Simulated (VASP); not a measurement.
Cr (bcc, non-magnetic: run without spin polarisation) relaxed at rising pressure, in one space group throughout; other phases were not tried. The pressures are those reached. Method: PBEsol GGA, VASP's PBE PAW potentials (set 64) (plane waves; VASP).

```
P (GPa)  V (Å³/atom)    k-mesh
-------  -----------  --------
-0.09         11.126  13×13×13
4.82          10.946  13×13×13
9.90          10.774  13×13×13
19.82         10.460  13×13×13
29.95         10.190  13×13×13
```

Task: Fit an equation of state and predict the volume at 44.95 GPa.

Result: Least squares on the third-order Birch-Murnaghan form, P = (3B0/2)(y⁷ − y⁵)[1 + (3/4)(B′ − 4)(y² − 1)] with y = (V0/V)^(1/3), gives V0 = 11.124 Å³/atom, B0 = 287 GPa and B′ = 3.9, and so 9.836 Å³/atom. The run gave 9.839 Å³/atom, +0.0 % from the fit.

Pressures at which the relaxation failed are left out.

The antiferromagnetic order of real Cr was not tried, so the fit describes non-magnetic bcc Cr.
